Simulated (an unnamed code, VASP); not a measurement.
# Ga16P15C in two plane-wave programs

Aim: how closely do two programs agree when they are given the same cell, functional and k mesh? The cell is taken from a series of runs on this material, whose earlier steps may have relaxed, scaled, displaced or heated it; both programs get it as it stands.

Method: plane waves, with VASP 6.6.1 beside it; LDA, in the unnamed code.

### Step 1. Set-up

The cell holds 32 atoms: 16 Ga, 1 C and 15 P. Its edges and angles: a = 9.441 Å, b = 9.441 Å, c = 9.441 Å, α = 109.5°, β = 109.5°, γ = 109.5°. It derives from GaP. Nearest the centre at fractional (0.000, 0.250, 0.000): C17 at 0.00 Å, Ga5 at 2.03 Å, Ga1 at 2.03 Å, Ga2 at 2.03 Å, Ga16 at 2.03 Å, P21 at 3.79 Å, P31 at 3.79 Å, P32 at 3.79 Å. The cell carries charge −1.

### Step 2. The unnamed code: single point, LDA, pair 1

The unnamed code runs on its PAW soft_1 files.

With cell and atoms fixed, the geometry can't cause a difference; cores, projectors, grids and the points listed under the comparison can.

The input, input.yaml:

```yaml
crystal:
  lattice:
    - [-5.4505, 5.4505, -5.4505]
    - [5.4505, 5.4505, 5.4505]
    - [5.4505, -5.4505, -5.4505]
  atoms:
    - { symbol: Ga, position: [0.0, 0.0344801406, 0.0] }
    - { symbol: Ga, position: [0.2155198594, 0.4655198594, 0.2155198594] }
    - { symbol: Ga, position: [0.4984339876, -0.004512702, 0.4984339876] }
    - { symbol: Ga, position: [0.7529466896, 0.504512702, 0.7529466896] }
    - { symbol: Ga, position: [0.7844801406, 0.25, 0.0] }
    - { symbol: Ga, position: [0.0, 0.7515660124, 0.2470533104] }
    - { symbol: Ga, position: [0.2470533104, 0.25, 0.5015660124] }
    - { symbol: Ga, position: [0.4984339876, 0.7484339876, 0.745487298] }
    - { symbol: Ga, position: [0.5015660124, 0.4970533104, 0.0] }
    - { symbol: Ga, position: [0.7529466896, 0.0029466896, 0.254512702] }
    - { symbol: Ga, position: [0.0, 0.4970533104, 0.5015660124] }
    - { symbol: Ga, position: [0.254512702, 0.0029466896, 0.7529466896] }
    - { symbol: Ga, position: [0.2470533104, 0.7515660124, 0.0] }
    - { symbol: Ga, position: [0.5015660124, 0.25, 0.2470533104] }
    - { symbol: Ga, position: [0.745487298, 0.7484339876, 0.4984339876] }
    - { symbol: Ga, position: [0.0, 0.25, 0.7844801406] }
    - { symbol: C, position: [0.0, 0.25, 0.0] }
    - { symbol: P, position: [0.2464903815, 0.7417395431, 0.2464903815] }
    - { symbol: P, position: [0.5, 0.25, 0.5] }
    - { symbol: P, position: [0.7547508384, 0.7582604569, 0.7547508384] }
    - { symbol: P, position: [0.7535096185, 0.4952491616, 0.0] }
    - { symbol: P, position: [0.0, 0.0035096185, 0.2452491616] }
    - { symbol: P, position: [0.2464903815, 0.4964903815, 0.4917395431] }
    - { symbol: P, position: [0.5082604569, 0.0047508384, 0.7547508384] }
    - { symbol: P, position: [0.5, 0.75, 0.0] }
    - { symbol: P, position: [0.7535096185, 0.25, 0.2452491616] }
    - { symbol: P, position: [0.0, 0.75, 0.5] }
    - { symbol: P, position: [0.2452491616, 0.25, 0.7535096185] }
    - { symbol: P, position: [0.2452491616, 0.0035096185, 0.0] }
    - { symbol: P, position: [0.4917395431, 0.4964903815, 0.2464903815] }
    - { symbol: P, position: [0.7547508384, 0.0047508384, 0.5082604569] }
    - { symbol: P, position: [0.0, 0.4952491616, 0.7535096185] }
total_charge: -1
kpoints:
  mp_grid: { grid: [2, 2, 2] }
hamiltonian:
  xc: lda
  pseudopotentials: { kind: paw, paw: { folder: soft_1 }, xc_functional: pbe }
scf:
  occupations: { method: fixed }
  n_extra_bands: 11
output:
  eigenvalues: true
  band_densities:
    - { bands: [v5, v5] }
    - { bands: [v4, v4] }
    - { bands: [v3, v3] }
    - { bands: [v2, v2] }
    - { bands: [v1, v1] }
    - { bands: [c1, c1] }
    - { bands: [c2, c2] }
    - { bands: [c3, c3] }
    - { bands: [c4, c4] }
    - { bands: [c5, c5] }
  volumetric_format: npy
```

Run with:

```bash
> dft run input.yaml --threads 4 --pin off --max-ram 17510MiB --backend cpu --events-out ev --progress --plain --runs-dir out
```

Numbers of over 12 decimals in the logs are rounded to 6 here.

Output:

```text
scf.n_extra_bands = 11 over 144 filled bands (N_el = 288.0): the run solves 155 bands
Engine: dft, aarch64-unknown-linux-gnu
Pseudopotentials: kind: paw
Pseudopotential: Ga, paw, valence charge 13, recommended cutoff 420 eV (normal), soft_1/Ga.paw
Pseudopotential: C, paw, valence charge 4, recommended cutoff 420 eV (normal), soft_1/C.paw
Pseudopotential: P, paw, valence charge 5, recommended cutoff 420 eV (normal), soft_1/P.paw
Functional definition: SPW92
  exchange = slater_x
  correlation = pw_c
Crystal: 32 atoms, lattice volume = 647.693 Å³
Basis set: ecut = 420 eV, 12623 PW (Γ)
Bands: 155, of which v1, the nominal top of the filled ones, is band 144 counted from 1 (143 counted from 0)
Symmetry: 24 space group operations
Space group: I-43m (ITA 217), of the structure as read, at distance tolerance 8.7e-5 Å
k-points: 3 of 8
Non-local potential: Ga, projectors of the file, l = 0: 2, l = 1: 2, l = 2: 3, l = 3: 1
Non-local potential: C, projectors of the file, l = 0: 2, l = 1: 2, l = 2: 1
Non-local potential: P, projectors of the file, l = 0: 2, l = 1: 2, l = 2: 1
PAW form: soft (Blöchl's): semilocal exchange-correlation on the pseudo side does not see the compensation charge
PAW frozen core: Ga, regenerated for the run's functional, and the local potential with it (the file was generated under x = pbe(κ = 0.804, μ = 0.219515), c = pbe(β = 0.066725))
PAW frozen core: C, regenerated for the run's functional, and the local potential with it (the file was generated under x = pbe(κ = 0.804, μ = 0.219515), c = pbe(β = 0.066725))
PAW frozen core: P, regenerated for the run's functional, and the local potential with it (the file was generated under x = pbe(κ = 0.804, μ = 0.219515), c = pbe(β = 0.066725))
PAW one-centre angular grid: Ga, 590 points (default); XC on 64 Gauss nodes
PAW one-centre angular grid: C, 110 points (default); XC on 64 Gauss nodes
PAW one-centre angular grid: P, 110 points (default); XC on 64 Gauss nodes
Initial density: superposition of atomic densities (chi_scale 0.1, normalization cell, long waves kept (reshape's long-wave potential 0.05 eV rms))
Initial wavefunctions: pseudopotential atomic-orbital guess
Functional: x = slater, c = lda
SCF iter   1: F=—  HF=-70450.945309 eV  |F-HF|=—  |Δ(HF+E_count)|=         —  Δρ=4.27e-2  dr2=1.35e1  ethr=3.10e-3  ⟨swp⟩=6.0  Hψ=1581  notcnv=0  defer=18
preconditioner: auto → Resta (q_TF=auto, 2.384 Å⁻¹)  ε∞=5.0  [insulator: Δε(μ)=1.527 eV  Ē_g=12.353 eV  n_scr=140 (ndim 8)  ℏωp=24.8 eV  f_vac=0.000  ε∞_Penn≈5.0]
SCF iter   2: F=—  HF=-70448.033394 eV  |F-HF|=—  |Δ(HF+E_count)|=    2.91e0  Δρ=2.42e-2  dr2=2.92e0  ethr=3.10e-3  ⟨swp⟩=3.0  Hψ=1070  notcnv=0  defer=20
SCF iter   3: F=—  HF=-70447.629154 eV  |F-HF|=—  |Δ(HF+E_count)|=   4.04e-1  Δρ=8.68e-3  dr2=5.74e-1  ethr=1.01e-3  ⟨swp⟩=3.3  Hψ=894  notcnv=0  defer=24
SCF iter   4: F=—  HF=-70447.467484 eV  |F-HF|=—  |Δ(HF+E_count)|=   1.62e-1  Δρ=2.32e-3  dr2=4.35e-2  ethr=1.99e-4  ⟨swp⟩=2.7  Hψ=889  notcnv=0  defer=24
SCF iter   5: F=—  HF=-70447.461046 eV  |F-HF|=—  |Δ(HF+E_count)|=   6.44e-3  Δρ=1.00e-3  dr2=6.58e-3  ethr=1.51e-5  ⟨swp⟩=3.0  Hψ=891  notcnv=0  defer=24
SCF iter   6: F=—  HF=-70447.460934 eV  |F-HF|=—  |Δ(HF+E_count)|=   1.12e-4  Δρ=4.38e-4  dr2=1.36e-3  ethr=2.29e-6  ⟨swp⟩=2.0  Hψ=889  notcnv=0  defer=24
SCF iter   7: F=—  HF=-70447.461369 eV  |F-HF|=—  |Δ(HF+E_count)|=   4.35e-4  Δρ=1.03e-4  dr2=8.90e-5  ethr=4.73e-7  ⟨swp⟩=2.0  Hψ=827  notcnv=0  defer=24
SCF iter   8: F=—  HF=-70447.461551 eV  |F-HF|=—  |Δ(HF+E_count)|=   1.82e-4  Δρ=2.30e-5  dr2=2.81e-6  ethr=3.09e-8  ⟨swp⟩=2.0  Hψ=674  notcnv=0  defer=24
SCF iter   9: F=—  HF=-70447.461552 eV  |F-HF|=—  |Δ(HF+E_count)|=   1.21e-6  Δρ=1.08e-5  dr2=6.03e-7  ethr=9.76e-10  ⟨swp⟩=2.0  Hψ=880  notcnv=0  defer=24
SCF iter  10: F=-70447.461552 eV  HF=-70447.461552 eV  |F-HF|=1.16e-7  |Δ(HF+E_count)|=   4.02e-7  Δρ=3.20e-6  dr2=9.33e-8  ethr=3.47e-11  ⟨swp⟩=12.3  Hψ=2515  notcnv=0
SCF 1 converged in 10 iterations: F = -70447.461552 eV  dr2 = 9.33e-8
  greatest PAW one-centre occupation: 0.995 electrons in one spin orbital (limit 2), on the Ga atom at site 4 (counted from 0), in its partial waves of l = 2
NSCF: frozen V_eff on 3 k-points
SCF converged after 10 iterations
Free energy (F): -70447.461552 eV
Harris-Foulkes:  -70447.461552 eV  (|F-HF|=1.16e-7)
Internal energy: -70447.461552 eV  (E = F + TS)
E sigma→0 (E₀):  -70447.461552 eV
Fermi energy:    6.694240 eV
--- Per-component energies (eV) ---
  E_band       = -1070.312650
  E_kinetic    = 2910.265091
  E_local      = -27145.477494  (includes V_loc(G=0)·N_el)
  E_nonlocal   = -928.776538
  E_hartree    = 16339.937107
  E_xc         = -2143.110493
  E_vxc        = -1885.665321  (∫ρ·V_xc dr)
  E_paw        = -38683.697173  (= ΣΔE_a)
  E_vpaw       = -6700.526212  (= ΣTr[D̂ρ^β])
  E_aug_tail   = -0.003473  (compensation charges beyond the density's cutoff)
  E_ewald      = -20826.077388
  E_core_change = 29.478808  (= ΣΔE_core)
  E_smearing   = -0.000000  (= −TS)
  E_closure    = 0.000000  (closes the sum)
  E_deformation_potential = -13.282518  (in the stress; not in F)
  Σ components = -70447.461552   (vs F -70447.461552, Δ=0.00e0)
--- Band table (eV) ---
  k-point 0: bands = [... 140 lower, 5.6392, 6.6942, 6.6942, 6.6942, 8.0019, 8.0762, 8.0762, 8.3728, ... 7 higher]
  k-point 1: bands = [... 140 lower, 5.3767, 5.3842, 6.4099, 6.4582, 8.6292, 8.7776, 9.1046, 9.1208, ... 7 higher]
  k-point 2: bands = [... 140 lower, 5.5988, 5.5988, 5.7098, 5.7098, 7.9621, 8.1954, 8.1954, 8.1954, ... 7 higher]
--- Band densities, each state counted as filled ---
  window                                       electrons  max residual (eV)  cut levels
  bands: [v5, v5]                               2.000000             1.0e-5           2
  bands: [v4, v4]                               2.000000             9.4e-6           2
  bands: [v3, v3]                               2.000000             1.5e-5           2
  bands: [v2, v2]                               2.000000             1.5e-5           2
  bands: [v1, v1]                               2.000000             1.5e-5           2
  bands: [c1, c1]                               2.000000             1.1e-6           0
  bands: [c2, c2]                               2.000000             1.2e-6           2
  bands: [c3, c3]                               2.000000             1.2e-6           2
  bands: [c4, c4]                               2.000000             1.2e-6           2
  bands: [c5, c5]                               2.000000             1.1e-6           2
```

Elapsed: 31 s, on 4 threads of Arm Neoverse V1, shared host; peak memory 2.1 GiB.

In the SCF lines HF is the Harris–Foulkes energy and dr2 the Hartree energy of the density residual, in eV; the loop may stop once dr2 is under the threshold and the program's other checks hold. Hψ counts applications of the Hamiltonian.

### Step 3. VASP: single point, LDA, pair 1

The same cell, functional (in two slightly different forms) and mesh now go to VASP, with its own data sets.

Lines of VASP's logs that name or quote its potential files are left out.

The input, INCAR:

```
SYSTEM = Ga16P15C
PREC = Accurate
ENCUT = 520
EDIFF = 1E-06
NELM = 120
ISMEAR = 0
SIGMA = 0.01
LREAL = Auto
ALGO = Normal
GGA = PW92
NELECT = 288
NBANDS = 168
LORBIT = 11
LWAVE = .FALSE.
LCHARG = .FALSE.
ISIF = 2
LASPH = .TRUE.
GGA_COMPAT = .FALSE.
EFERMI = MIDGAP
KPAR = 2
```

The input, POSCAR:

```
Ga16P15C
1.0
   -5.4505000000      5.4505000000     -5.4505000000
    5.4505000000      5.4505000000      5.4505000000
    5.4505000000     -5.4505000000     -5.4505000000
Ga C P
16 1 15
Direct
    0.0000000000      0.0344801406      0.0000000000
    0.2155198594      0.4655198594      0.2155198594
    0.4984339876      0.9954872980      0.4984339876
    0.7529466896      0.5045127020      0.7529466896
    0.7844801406      0.2500000000      0.0000000000
    1.0000000000      0.7515660124      0.2470533104
    0.2470533104      0.2500000000      0.5015660124
    0.4984339876      0.7484339876      0.7454872980
    0.5015660124      0.4970533104      1.0000000000
    0.7529466896      0.0029466896      0.2545127020
    1.0000000000      0.4970533104      0.5015660124
    0.2545127020      0.0029466896      0.7529466896
    0.2470533104      0.7515660124      1.0000000000
    0.5015660124      0.2500000000      0.2470533104
    0.7454872980      0.7484339876      0.4984339876
    0.0000000000      0.2500000000      0.7844801406
    0.0000000000      0.2500000000      0.0000000000
    0.2464903815      0.7417395431      0.2464903815
    0.5000000000      0.2500000000      0.5000000000
    0.7547508384      0.7582604569      0.7547508384
    0.7535096185      0.4952491616      1.0000000000
    1.0000000000      0.0035096185      0.2452491616
    0.2464903815      0.4964903815      0.4917395431
    0.5082604569      0.0047508384      0.7547508384
    0.5000000000      0.7500000000      0.0000000000
    0.7535096185      0.2500000000      0.2452491616
    0.0000000000      0.7500000000      0.5000000000
    0.2452491616      0.2500000000      0.7535096185
    0.2452491616      0.0035096185      1.0000000000
    0.4917395431      0.4964903815      0.2464903815
    0.7547508384      0.0047508384      0.5082604569
    1.0000000000      0.4952491616      0.7535096185
```

The input, KPOINTS:

```
Automatic mesh
0
Gamma
2 2 2
0 0 0
```

The projector-augmented-wave data sets are Ga_d, C and P (LDA family, release 64).

Run with:

```bash
> mpirun -np 4 vasp_std
```

Output:

```text
[banner, memory and clock lines left out]
running    4 mpi-ranks, on    1 nodes
[...]
|                                                                             |
|               ----> ADVICE to this user running VASP <----                  |
|                                                                             |
|     You enforced a specific xc type in the INCAR file but a different       |
|     [... a line on the potential file left out ...]
|     I HOPE YOU KNOW WHAT YOU ARE DOING!                                     |
|                                                                             |

 LDA part: xc-table for (Slater(with rela. corr.)+PW92), standard interpolation
 POSCAR, INCAR and KPOINTS ok, starting setup
[...]
entering main loop
       N       E                     dE             d eps       ncg     rms          rms(c)
DAV:   1     0.367423152104E+04    0.36742E+04   -0.11590E+05  1072   0.256E+03
DAV:   2     0.766777134644E+03   -0.29075E+04   -0.28052E+04  1008   0.747E+02
DAV:   3    -0.676806318246E+02   -0.83446E+03   -0.77585E+03  1224   0.251E+02
DAV:   4    -0.162263274409E+03   -0.94583E+02   -0.92128E+02  1168   0.794E+01
DAV:   5    -0.170837387800E+03   -0.85741E+01   -0.85247E+01  1496   0.244E+01BRMIX: very serious problems
 the old and the new charge density differ
 old charge density:   287.00000 new  288.00000
BRMIX: very serious problems
 the old and the new charge density differ
 old charge density:   287.00000 new  288.00000
    0.181E+01
DAV:   6    -0.163842594059E+03    0.69948E+01   -0.15960E+01  1528   0.187E+01    0.109E+01
DAV:   7    -0.164024846466E+03   -0.18225E+00   -0.11643E+01  1136   0.714E+00    0.532E+00
DAV:   8    -0.163797457545E+03    0.22739E+00   -0.26571E+00  1416   0.947E+00    0.254E+00
DAV:   9    -0.163706485791E+03    0.90972E-01   -0.80122E-01  1192   0.260E+00    0.937E-01
[...]
DAV:  16    -0.163714880718E+03   -0.12382E-05   -0.18606E-06   776   0.786E-03    0.862E-03
DAV:  17    -0.163714878576E+03    0.21426E-05   -0.33676E-06   928   0.542E-03    0.280E-03
DAV:  18    -0.163714878688E+03   -0.11191E-06   -0.44311E-06   936   0.357E-03
   1 F= -.16371488E+03 E0= -.16371488E+03  d E =0.000000E+00
```

Parts of OUTCAR (step 3):

```text
  Total      -11.0532075    -11.0532075    -11.0532075      0.0000000     -0.0000000      0.0000000
  in kB      -27.3419750    -27.3419750    -27.3419750      0.0000000     -0.0000000      0.0000000
  external PRESSURE =     -27.3419750 kB  Pullay stress =       0.0000000 kB

 POSITION                                       TOTAL-FORCE (eV/Angst)
 -----------------------------------------------------------------------------------
      0.18793      0.18793      0.18793        -0.003119     -0.003119     -0.003119
      2.53732      2.53732      0.18793         0.003119      0.003119     -0.003119
      5.42590      5.42590     -0.00753        -0.004051     -0.004051      0.002578
      2.74985      2.74985     -5.45803         0.004051      0.004051      0.002578
     -2.91318      5.63843     -2.91318         0.003119     -0.003119      0.003119
      5.44297      2.74985      2.74985         0.002578      0.004051      0.004051
      2.74985     -0.02460     -2.71772         0.004051     -0.004051     -0.002578
      5.42590      2.73278     -2.70065        -0.004051     -0.002578      0.004051
     -0.02460      5.44297     -0.02460        -0.004051      0.002578     -0.004051
     -2.70065      2.73278     -5.47510         0.004051     -0.002578     -0.004051
      5.44297     -0.02460     -0.02460         0.002578     -0.004051     -0.004051
      2.73278     -2.70065     -5.47510        -0.002578      0.004051     -0.004051
      2.74985      5.44297      2.74985         0.004051      0.002578      0.004051
     -0.02460      2.74985     -2.71772        -0.004051      0.004051     -0.002578
[...]
-----------------------------------------------------------------------------------
    total drift:                               -0.000047     -0.000069      0.000047

  FREE ENERGIE OF THE ION-ELECTRON SYSTEM (eV)
  ---------------------------------------------------
  free  energy   TOTEN  =      -163.7148786875 eV

  energy  without entropy=     -163.7148786875  energy(sigma->0) =     -163.71487869

[... 3 further parts left out ...]
[key lines of the parts left out:]
E-fermi :   5.0143
```

The run ends at a pressure of -2.73 GPa, with forces up to 0.017 eV/Å.

### Step 4. Differences

Known differences besides the potentials themselves: fixed occupations in the unnamed code, narrow Gaussian smearing in VASP; the cutoff is 420 eV in the unnamed code and 520 eV in VASP (PREC = Accurate, projectors in real space); VASP's log shows a relativistic correction to its local exchange, the unnamed code's none. Total energies have different zeros and are not compared.

Compared:

| quantity | unnamed code | VASP | difference |
| --- | --- | --- | --- |
| gap on the k mesh (eV) | 1.268 | 1.280 | -0.012 |

A gap on the mesh is an upper bound, since the band edges may lie between its points. The cell carries a charge of -1 e against a uniform background, so its pressure also hangs on how the neutralising background is counted, and in a defect's cell a gap may be the spacing between its levels.

### Step 5. The unnamed code: single point, LDA, pair 2

A single point takes one fixed geometry, so differences don't come from the geometry; what else differs is listed under the comparison.

The cell is taken from a series of runs on this material, whose earlier steps may have relaxed, scaled, displaced or heated it; both programs get it as it stands.

input.yaml: that of step 2 with these lines changed.

```diff
@@ -45,17 +45,9 @@
 scf:
-  occupations: { method: fixed }
-  n_extra_bands: 11
+  occupations: { method: fermi_dirac, width: 0.01 }
+  n_extra_bands: 14
 output:
   eigenvalues: true
-  band_densities:
-    - { bands: [v5, v5] }
-    - { bands: [v4, v4] }
-    - { bands: [v3, v3] }
-    - { bands: [v2, v2] }
-    - { bands: [v1, v1] }
-    - { bands: [c1, c1] }
-    - { bands: [c2, c2] }
-    - { bands: [c3, c3] }
-    - { bands: [c4, c4] }
-    - { bands: [c5, c5] }
-  volumetric_format: npy
+magnetization:
+  spin_polarized: true
+  initial_magnetization: 2.0
+  spin_locking: { lock_magnetization: hard }
```

Run with:

```bash
> dft run input.yaml --threads 4 --pin off --max-ram 17510MiB --backend cpu --events-out ev --progress --plain --runs-dir out
```

Output:

```text
Warning: the band count 159 (scf.n_extra_bands) hosts the net moment |M| = 2.0000 μB (N_el = 288) but caps the reachable moment at 2·n_bands − N_el = 30.0000 μB, below the 177 bands that the automatic rule leaves for it — a moment growing past the seed, or the majority channel's smearing tail, pins there with fewer empty majority states than that count leaves; raise or omit scf.n_extra_bands unless the cap is intended
[...]
k-point 0 ↑: bands = [... 140 lower, 5.5729, 6.6256, 6.6256, 6.6256, 7.9596, 8.0471, 8.0471, 8.3342, ... 11 higher]
  k-point 1 ↑: bands = [... 140 lower, 5.3227, 5.3288, 6.3519, 6.3839, 8.5980, 8.7373, 9.0632, 9.0816, ... 11 higher]
  k-point 2 ↑: bands = [... 140 lower, 5.5381, 5.5381, 5.6418, 5.6418, 7.9222, 8.1543, 8.1543, 8.1543, ... 11 higher]
  k-point 2 ↓: bands = [... 140 lower, 5.6005, 5.6005, 5.7057, 5.7057, 7.9768, 8.2077, 8.2077, 8.2077, ... 11 higher]
[key lines of the parts left out:]
SCF converged after 11 iterations
Magnetization: 2.0000 μB (145.0000 up, 143.0000 down)
Free energy (F): -70445.896967 eV
Fermi energy:    7.383131 (↑ 8.325457, ↓ 6.440805) eV
```

Wall time 17 s (4 threads of Arm Neoverse V1, shared host); peak memory 2.1 GiB.

(Part 1 of 2 ends here.)

[Lines on the potential files, build, host, timing and source positions are cut from VASP's logs without a mark.]

[Logs are printed without paths, hosts, clocks, repeated set-up lines and the standing remarks that a program may print on its own settings, such as how far it seeks lower states.]

[Hosts, paths, dates, database ids (printed as entryN), source tags and the programs' standing remarks are cut or masked in the printed files.]

[VASP runs that did not converge can be left out without a line of their own.]
